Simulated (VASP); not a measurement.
Computed with LDA (Ceperley-Alder, Perdew-Zunger), VASP's LDA PAW potentials (set 64) (plane waves; VASP).

Input for VASP

### INCAR
```
ALGO = Normal
EDIFF = 1E-6
EDIFFG = -0.02
ENCUT = 480
IBRION = 2
ISIF = 3
ISMEAR = 1
LASPH = .TRUE.
LCHARG = .FALSE.
LMAXMIX = 4
LREAL = .FALSE.
LWAVE = .FALSE.
NELM = 100
NSW = 60
PREC = Accurate
SIGMA = 0.1
SYSTEM = TiS2
```

**KPOINTS**
```
Automatic mesh
0
Gamma
10 10 5
0 0 0
```

**POSCAR**
```
TiS2
1.0
  3.3061525028   0.0000000000   0.0000000000
 -1.6530762514   2.8632123952   0.0000000000
  0.0000000000   0.0000000000   5.4673541310
Ti S
1 2
Direct
  0.0000000000   0.0000000000   0.0000000000
  0.3333330000   0.6666670000   0.2613395046
  0.6666670000   0.3333330000   0.7386604954
```

POTCAR, in this order: Ti_sv S (LDA.64 set). Program: vasp_std.

Q: What will the output report for the number of irreducible k-points (NKPTS), largest plane-wave count, number of space-group operations, FFT grid (NGX, NGY, NGZ)?

A: 
```json
{
  "number of irreducible k-points (NKPTS)": "58",
  "largest_plane_wave_count": "1249",
  "number_of_space_group_operations": "12",
  "FFT grid (NGX, NGY, NGZ)": "24 × 24 × 40"
}
```

The compound is TiS2 in the 1T layered structure. This run relaxes it. Symmetry was kept, so distortions that lower it aren't found. The start is the result of an earlier pass.
